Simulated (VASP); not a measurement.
Calculation: PBEsol GGA, VASP's PBE PAW potentials (set 64) (plane waves; VASP 6.6.1).

A VASP calculation is set up with these files.

**INCAR**
```
# general
SYSTEM  = Ge
PREC    = Accurate
ENCUT   = 500   # plane-wave cut-off (eV)
LREAL   = .FALSE.
LASPH   = .TRUE.   # aspherical one-centre terms

# electronic loop
EDIFF   = 1E-6   # SCF stop (eV)
NELM    = 100   # most electronic steps
ALGO    = Normal
LMAXMIX = 4

# smearing
ISMEAR  = 0   # Gaussian
SIGMA   = 0.05   # width (eV)

# functional
GGA     = PS

# ions
IBRION  = 2
NSW     = 40
ISIF    = 3   # ions, shape and volume
EDIFFG  = -0.02   # ionic stop
PSTRESS = 50

# output
LWAVE   = .FALSE.
LCHARG  = .FALSE.
```

KPOINTS:
```
Automatic mesh
0
Gamma
8 8 8
```

**POSCAR**
```
Ge
1
   -0.0000000000     2.7775988189     2.7775988189
    2.7775988189     0.0000000000     2.7775988189
    2.7775988189     2.7775988189    -0.0000000000
Ge
2
Direct
  0.0000000000   0.0000000000   0.0000000000
  0.2500000000   0.2500000000   0.2500000000
```

POTCAR, in this order: Ge_d (PBE.64 set). Program: vasp_std.

Q: What does the run give for the energy per atom (σ→0), volume per atom, band gap (on the k-mesh)?

A: 
- energy per atom (σ→0): -473.8 kJ/mol of atoms
- band gap (on the k-mesh): 0.30 eV
- volume per atom: 21.39 Å³/atom

**OSZICAR**
```
...
   2 F= -.84850042E+01 E0= -.84850042E+01  d E =0.554124E-05
       N       E                     dE             d eps       ncg     rms          rms(c)
DAV:   1    -0.982138096266E+01   -0.34635E-02   -0.14243E-02  1380   0.256E+00    0.188E-01
DAV:   2    -0.982063111210E+01    0.74985E-03   -0.10468E-03  1350   0.699E-01    0.931E-02
DAV:   3    -0.982039097083E+01    0.24014E-03   -0.39795E-04  1382   0.378E-01    0.224E-02
DAV:   4    -0.982037136728E+01    0.19604E-04   -0.48026E-05  1340   0.149E-01    0.460E-03
DAV:   5    -0.982037113735E+01    0.22993E-06   -0.37448E-06   824   0.411E-02
   3 F= -.84850440E+01 E0= -.84850439E+01  d E =-.342403E-04
```

The compound is Ge in the diamond structure. This run relaxes it under an external pressure of 5 GPa. F and E0 in the OSZICAR's summary lines therefore include the pressure–volume term, which the energy per atom given above leaves out. Symmetry was kept, so distortions that lower it aren't found.
